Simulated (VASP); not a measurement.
# TcS2 (R-3m) in VASP: a series of runs

The runs below take TcS2 through single point, with PBE+U.

Program: VASP 6.6.1. These are calculated values, not measurements. Logs are shortened: lines on timing, memory, paths and dates and some standing lists are left out, and cuts for length are marked.

## (1) The cell of the first run

It takes space group R-3m (No. 166, trigonal). Conventional cell: a = 3.666 Å, b = 3.666 Å, c = 16.625 Å, α = 90.00°, β = 90.00°, γ = 120.00°. Within 3.3 Å of Tc (site symmetry -3m) lie 6 S at 2.51 Å. S (site symmetry 3m) has 3 Tc at 2.51 Å within 3.3 Å.

## (2) Single point, PBE+U, collinear spin

Input file INCAR:

```
SYSTEM = TcS2
  ALGO = Normal
  EDIFF = 1E-6
  ENCUT = 500
  GGA = PE
  GGA_COMPAT = .False.
  ISIF = 2
  ISMEAR = 0
  ISPIN = 2
  LASPH = .True.
  LCHARG = .False.
  LDAU = .True.
  LDAUJ = 0 0
  LDAUL = 2 -1
  LDAUPRINT = 1
  LDAUTYPE = 2
  LDAUU = 7 0
  LMAXMIX = 4
  LORBIT = 11
  LREAL = .False.
  LWAVE = .False.
  MAGMOM = 3.17 -0.23 -0.23
  NBANDS = 24
  NELM = 200
  PREC = Accurate
  SIGMA = 0.05
```

Input file KPOINTS:

```
k-points
0
Gamma
  6 6 6
  0 0 0
```

Input file POSCAR:

```
TcS2
1.0
    1.8329162900      1.0582347200      5.5415962700
   -1.8329162900      1.0582347200      5.5415962700
    0.0000000000     -2.1164694300      5.5415962700
Tc S
1 2
Direct
    0.0000000000      0.0000000000      0.0000000000
    0.2520000000      0.2520000000      0.2520000000
    0.7480000000      0.7480000000      0.7480000000
```

Potentials or basis: VASP PAW PBE potentials, release 64 (Tc_pv, S).

Launch:

```
$ cat potpaw_PBE.64/Tc_pv/POTCAR potpaw_PBE.64/S/POTCAR > POTCAR
$ mpirun -np 1 vasp_std > vasp.out
```

OUTCAR:

```text
SYSTEM = TcS2
   EDIFF = 1E-6
   ENCUT = 500
   GGA = PE
   ISIF = 2
   ISMEAR = 0
   ISPIN = 2
   LASPH = .True.
   LORBIT = 11
   LREAL = .False.
   NELM = 200
   PREC = Accurate

 ion  position               nearest neighbor table
   1  0.000  0.000  0.000-   3 2.51   3 2.51   2 2.51   2 2.51   3 2.51   2 2.51
   2  0.252  0.252  0.252-   1 2.51   1 2.51   1 2.51
   3  0.748  0.748  0.748-   1 2.51   1 2.51   1 2.51

  LATTYP: Found a trigonal (rhomboedric) cell.
 ALAT       =     5.9320091089
 COS(alpha) =     0.8090535268

  Lattice vectors:

 A1 = (   1.8329162900,   1.0582347200,   5.5415962700)
 A2 = (  -1.8329162900,   1.0582347200,   5.5415962700)
 A3 = (   0.0000000000,  -2.1164694300,   5.5415962700)

Analysis of symmetry for initial positions (statically):
=====================================================================
 Subroutine PRICEL returns:
 Original cell was already a primitive cell.

 Routine SETGRP: Setting up the symmetry group for a
 trigonal (rhombohedral) supercell.

 Subroutine GETGRP returns: Found 12 space group operations
 (whereof 12 operations were pure point group operations)
 out of a pool of 12 trial point group operations.

The static configuration has the point symmetry D_3d.

Analysis of symmetry for dynamics (positions and initial velocities):
=====================================================================
 Subroutine PRICEL returns:
 Original cell was already a primitive cell.

 Routine SETGRP: Setting up the symmetry group for a
 trigonal (rhombohedral) supercell.

 Subroutine GETGRP returns: Found 12 space group operations
 (whereof 12 operations were pure point group operations)
 out of a pool of 12 trial point group operations.

The dynamic configuration has the point symmetry D_3d.

Analysis of structural, dynamic, and magnetic symmetry:
=====================================================================
 Subroutine PRICEL returns:
 Original cell was already a primitive cell.

 Routine SETGRP: Setting up the symmetry group for a
 trigonal (rhombohedral) supercell.

 Subroutine GETGRP returns: Found 12 space group operations
 (whereof 12 operations were pure point group operations)
 out of a pool of 12 trial point group operations.

The overall configuration has the point symmetry D_3d.

 Subroutine INISYM returns: Found 12 space group operations
 (whereof 12 operations are pure point group operations),
 and found     1 'primitive' translations

----------------------------------------------------------------------------------------

                                     Primitive cell

  volume of cell :      64.4927

  direct lattice vectors                    reciprocal lattice vectors
     1.832916290  1.058234720  5.541596270     0.272789326  0.157494991  0.060151140
    -1.832916290  1.058234720  5.541596270    -0.272789326  0.157494991  0.060151140
     0.000000000 -2.116469430  5.541596270     0.000000000 -0.314989981  0.060151140

  length of vectors
     5.932009109  5.932009109  5.932009109     0.320681849  0.320681849  0.320681848

  position of ions in fractional coordinates (direct lattice)
     0.000000000  0.000000000  0.000000000
     0.252000000  0.252000000  0.252000000
     0.748000000  0.748000000  0.748000000

  ion indices of the primitive-cell ions
   primitive index   ion index
                 1           1
                 2           2
                 3           3

----------------------------------------------------------------------------------------

 KPOINTS: k-points

[... 72 lines left out ...]
   NFREE  =      0    steps in history (QN), initial steepest desc. (CG)
   ISIF   =      2    stress and relaxation
   ISYM   =      2    0-nonsym 1-usesym 2-fastsym
   POTIM  = 0.5000    time-step for ionic-motion
   TEBEG  =    0.0;   TEEND  =   0.0 temperature during run
   PSTRESS=    0.0 pullay stress
   NELECT =      25.0000    total number of electrons
   NUPDOWN=      -1.0000    fix difference up-down
   EMIN   =  10.00;   EMAX   =-10.00  energy-range for DOS
   EFERMI =   0.00;   METHOD = LEGACY
   ISMEAR =     0;   SIGMA  =   0.05  broadening in eV -4-tet -1-fermi 0-gaus
   EFERMI_NEDOS =   21; number of points for ismear=-14 and -15
   IALGO  =     38    algorithm
   IMIX   =      4    mixing-type and parameters
     AMIX     =   0.40;   BMIX     =  1.00
     AMIX_MAG =   1.60;   BMIX_MAG =  1.00
  volume/ion in A,a.u.               =      21.50       145.07
  Fermi-wavevector in a.u.,A,eV,Ry     =   1.193671  2.255711 19.386262  1.424850
  Thomas-Fermi vector in A             =   2.329680
   LORBIT       =     11    0 simple, 1 ext, 2 COOP (PROOUT), +10 PAW based schemes
 LDA+U is selected, type is set to LDAUTYPE =  2
   angular momentum for each species LDAUL =     2   -1
   U (eV)           for each species LDAUU =   7.0  0.0
   J (eV)           for each species LDAUJ =   0.0  0.0
   GGA     = PE    functional components
   LHFCALC =     F    Hartree Fock is set to
   AEXX    =    0.0000 exact exchange contribution
   IVDW    =     0    specifies the selected vdW correction
   LEPSILON=     F    determine dielectric tensor
   LRPA    =     F    only Hartree local field effects (RPA)
 spin polarized calculation
 Gauss-broadening in eV      SIGMA  =   0.05
  energy-cutoff  :      500.00
  volume of cell :       64.49
 maximum number of plane-waves:      1659
 NGX is ok and might be reduce to    48
   NGX = 21   NGY = 21   NGZ = 21

atom =   1  type =  1  l = 2

 onsite density matrix

spin component  1

  0.8227  0.0000 -0.0000 -0.1435 -0.0000
  0.0000  0.7401  0.0000  0.0000 -0.1435
 -0.0000  0.0000  0.9318 -0.0000  0.0000
 -0.1435  0.0000 -0.0000  0.7401 -0.0000
 -0.0000 -0.1435  0.0000 -0.0000  0.8227

spin component  2

  0.1447  0.0000  0.0000  0.1178  0.0000
  0.0000  0.1972  0.0000 -0.0000  0.1178
  0.0000  0.0000  0.0479 -0.0000  0.0000
  0.1178 -0.0000 -0.0000  0.1972  0.0000
  0.0000  0.1178  0.0000  0.0000  0.1447

 occupancies and eigenvectors

  o =  0.0479  v =  0.0000  0.0000  0.0000  0.0000  0.0000  0.0000 -0.0000 -1.0000 -0.0000  0.0000      0.0000  0.0000  0.0000  0.0000  0.0000  0.0000  0.0000  0.0000  0.0000  0.0000
  o =  0.0502  v =  0.0000  0.0000  0.0000  0.0000  0.0000 -0.7802  0.0000  0.0000  0.6255  0.0000      0.0000  0.0000  0.0000  0.0000  0.0000  0.0000  0.0000  0.0000  0.0000  0.0000
  o =  0.0502  v =  0.0000  0.0000  0.0000  0.0000  0.0000  0.0000 -0.6255  0.0000 -0.0000  0.7802      0.0000  0.0000  0.0000  0.0000  0.0000  0.0000  0.0000  0.0000  0.0000  0.0000
  o =  0.2917  v =  0.0000  0.0000  0.0000  0.0000  0.0000 -0.6255  0.0000 -0.0000 -0.7802 -0.0000      0.0000  0.0000  0.0000  0.0000  0.0000  0.0000  0.0000  0.0000  0.0000  0.0000
  o =  0.2917  v =  0.0000  0.0000  0.0000  0.0000  0.0000  0.0000  0.7802  0.0000 -0.0000  0.6255      0.0000  0.0000  0.0000  0.0000  0.0000  0.0000  0.0000  0.0000  0.0000  0.0000
  o =  0.6321  v = -0.6014  0.0000 -0.0000 -0.7989 -0.0000  0.0000  0.0000  0.0000  0.0000  0.0000      0.0000  0.0000  0.0000  0.0000  0.0000  0.0000  0.0000  0.0000  0.0000  0.0000
  o =  0.6321  v =  0.0000 -0.7989  0.0000  0.0000 -0.6014  0.0000  0.0000  0.0000  0.0000  0.0000      0.0000  0.0000  0.0000  0.0000  0.0000  0.0000  0.0000  0.0000  0.0000  0.0000
  o =  0.9307  v = -0.7989  0.0000  0.0000  0.6014  0.0000  0.0000  0.0000  0.0000  0.0000  0.0000      0.0000  0.0000  0.0000  0.0000  0.0000  0.0000  0.0000  0.0000  0.0000  0.0000
  o =  0.9307  v =  0.0000 -0.6014 -0.0000 -0.0000  0.7989  0.0000  0.0000  0.0000  0.0000  0.0000      0.0000  0.0000  0.0000  0.0000  0.0000  0.0000  0.0000  0.0000  0.0000  0.0000
  o =  0.9318  v =  0.0000 -0.0000  1.0000  0.0000  0.0000  0.0000  0.0000  0.0000  0.0000  0.0000      0.0000  0.0000  0.0000  0.0000  0.0000  0.0000  0.0000  0.0000  0.0000  0.0000

 number of electron      24.9999999 magnetization       2.9999902

 Free energy of the ion-electron system (eV)
  ---------------------------------------------------
  ext. energy  EPLUGINS =         0.00000000
  ---------------------------------------------------
  free energy    TOTEN  =       -13.82648499 eV

  energy without entropy =      -13.82648499  energy(sigma->0) =      -13.82648499

 E-fermi :   5.3958     XC(G=0):  -9.8013

 val. band max:        5.1235931694   @ k =   0.0000   0.0000   0.0000
 cond. band min:       5.8141813359   @ k =  -0.3333   0.1667  -0.0000
 fundamental gap:      0.6905881665
 Fermi energy:         5.3957871891

 spin component 1

 k-point     1 :       0.0000    0.0000    0.0000
  band No.  band energies     occupation
      1     -36.1279      1.00000
      2     -36.0800      1.00000
      3     -36.0800      1.00000
      4      -8.5042      1.00000
      5      -6.6550      1.00000
      6      -2.0000      1.00000
[... 1289 lines left out ...]
     23      16.6411      0.00000
     24      18.5648      0.00000

 [... further k-points ...]

------------------------ aborting loop because EDIFF is reached ----------------------------------------

  FORCE on cell =-STRESS in cart. coord.  units (eV):
  Direction    XX          YY          ZZ          XY          YZ          ZX
  --------------------------------------------------------------------------------------
  -------------------------------------------------------------------------------------
  Total       -0.3730031     -0.3730031      0.8742704      0.0000000      0.0000000      0.0000000
  in kB       -9.2664256     -9.2664257     21.7192872      0.0000000      0.0000000      0.0000000
  external PRESSURE =       1.0621453 kB  Pullay stress =       0.0000000 kB

 VOLUME and BASIS-vectors are now :
 -----------------------------------------------------------------------------
  energy-cutoff  :      500.00
  volume of cell :       64.49
      direct lattice vectors                 reciprocal lattice vectors
     1.832916290  1.058234720  5.541596270     0.272789326  0.157494991  0.060151140
    -1.832916290  1.058234720  5.541596270    -0.272789326  0.157494991  0.060151140
     0.000000000 -2.116469430  5.541596270     0.000000000 -0.314989981  0.060151140

 POSITION                                       TOTAL-FORCE (eV/Angst)
 -----------------------------------------------------------------------------------
      0.00000      0.00000      0.00000         0.000000      0.000000     -0.000000
      0.00000      0.00000      4.18945         0.000000      0.000000      0.164855
      0.00000      0.00000     12.43534         0.000000     -0.000000     -0.164855
 -----------------------------------------------------------------------------------
    total drift:                               -0.000000      0.000000     -0.000000

  FREE ENERGIE OF THE ION-ELECTRON SYSTEM (eV)
  ---------------------------------------------------
  free  energy   TOTEN  =       -13.8264849946 eV

  energy  without entropy=      -13.8264849946  energy(sigma->0) =      -13.82648499

 total charge

# of ion       s       p       d       tot
------------------------------------------
    1        0.353   6.408   4.749  11.510
    2        1.355   2.345   0.000   3.700
    3        1.355   2.345   0.000   3.700
--------------------------------------------------
tot          3.063  11.098   4.749  18.910

 magnetization (x)

# of ion       s       p       d       tot
------------------------------------------
    1        0.056   0.061   3.307   3.424
    2       -0.001  -0.170   0.000  -0.170
    3       -0.001  -0.170   0.000  -0.170
--------------------------------------------------
tot          0.054  -0.278   3.307   3.083
```

Wall time 4.2 min (1 thread of Intel Xeon (Emerald Rapids), shared host); peak memory 0.43 GiB.

What came out:

| Item | Value |
| --- | --- |
| Free energy | -13.8265 eV |
| Pressure | 0.1 GPa |
| Largest force | 0.165 eV/Å |
| Band gap on the k mesh | 0.69 eV (least direct gap 1.20 eV) |
| Net moment | 3.00 μB per cell |
| Site moments | Tc +3.42; S -0.17 μB |
| Valence electrons inside the program's atomic spheres | Tc 11.51; S 3.70 |

Forces on the atoms (eV/Å):
```
Tc   0.000  0.000  0.000
S    0.000  0.000  0.165
S    0.000  0.000 -0.165
```

Eigenvalues of the final occupation matrices:
```csv
site,spin,trace,eigenvalues
site 1 d,1,4.06,0.63 0.63 0.93 0.93 0.93
site 1 d,2,0.73,0.05 0.05 0.05 0.29 0.29
```

A k mesh can miss the band edges.

## (3) Single point, PBE+U, collinear spin

Input file INCAR:

```
SYSTEM = TcS2
PREC = Accurate ; ENCUT = 500
EDIFF = 1E-6 ; ISMEAR = 0
SIGMA = 0.05 ; LREAL = .FALSE.
LASPH = .TRUE. ; NELM = 200
ALGO = Normal ; ISIF = 2
LWAVE = .FALSE. ; LCHARG = .FALSE.
ISPIN = 2 ; MAGMOM = 1.15 -0.12 -0.12
LORBIT = 11 ; LMAXMIX = 4
LDAU = .TRUE. ; LDAUTYPE = 2
LDAUL = 2 -1 ; LDAUU = 7 0
LDAUJ = 0 0 ; LDAUPRINT = 1
GGA = PE ; NBANDS = 24
GGA_COMPAT = .FALSE.
```

Input file KPOINTS:

```
regular mesh
0
G
  6 6 6
  0 0 0
```

POSCAR is that of step 2.

Potentials or basis: VASP PAW PBE potentials, release 64 (Tc_pv, S).

Launch:

```
$ cat potpaw_PBE.64/Tc_pv/POTCAR potpaw_PBE.64/S/POTCAR > POTCAR
$ mpirun -np 1 vasp_std > vasp.out
```

Wall time 4.8 min (1 thread of Intel Xeon (Emerald Rapids), shared host); peak memory 0.43 GiB.

The run converged. Its results:

| Property | Result |
| --- | --- |
| Free energy | -13.8265 eV |
| Pressure | 0.1 GPa |
| Largest force | 0.165 eV/Å |
| Band gap on the k mesh | 0.69 eV (least direct gap 1.20 eV) |
| Net moment | 3.00 μB per cell |
| Site moments | Tc +3.42; S -0.17 μB |
| Valence electrons inside the program's atomic spheres | Tc 11.51; S 3.70 |

Forces in eV/Å, atoms in the order of the input:
```
Tc   0.000  0.000  0.000
S    0.000  0.000  0.165
S    0.000  0.000 -0.165
```

Stress tensor (GPa, compression positive):
```
-0.93  0.00  0.00
 0.00 -0.93  0.00
 0.00  0.00  2.17
```

Levels at points of the mesh, in eV from the valence-band top:
Spin up:
| k point | band 12 | band 13 | band 14 | band 15 | band 16 | band 17 |
| --- | --- | --- | --- | --- | --- | --- |
| (0.00, 0.00, 0.00) | -0.60 | -0.60 | 0.00 | 1.88 | 1.88 | 4.87 |
| (0.50, 0.00, 0.00) | -2.82 | -2.18 | -1.90 | 1.28 | 1.51 | 6.09 |
| (0.50, 0.50, 0.00) | -3.23 | -2.22 | -1.46 | 2.06 | 2.17 | 4.76 |
| (0.50, 0.50, 0.50) | -1.77 | -0.83 | -0.83 | 2.07 | 2.07 | 5.53 |
Spin down:
```
           k point  band 8  band 9  band 10  band 11  band 12  band 13  band 14  band 15
(0.00, 0.00, 0.00)   -3.49   -0.80    -0.80    -0.24     1.90     1.90     3.02     3.74
(0.50, 0.00, 0.00)   -3.24   -3.21    -2.27    -2.00     1.81     2.74     3.16     4.15
(0.50, 0.50, 0.00)   -3.02   -2.33    -2.09    -1.61     1.22     2.95     3.29     4.41
(0.50, 0.50, 0.50)   -3.36   -2.35    -1.03    -1.03     1.86     1.86     2.71     3.99
```

Eigenvalues of the final occupation matrices:
```csv
site,spin,trace,eigenvalues
site 1 d,1,4.06,0.63 0.63 0.93 0.93 0.93
site 1 d,2,0.73,0.05 0.05 0.05 0.29 0.29
```
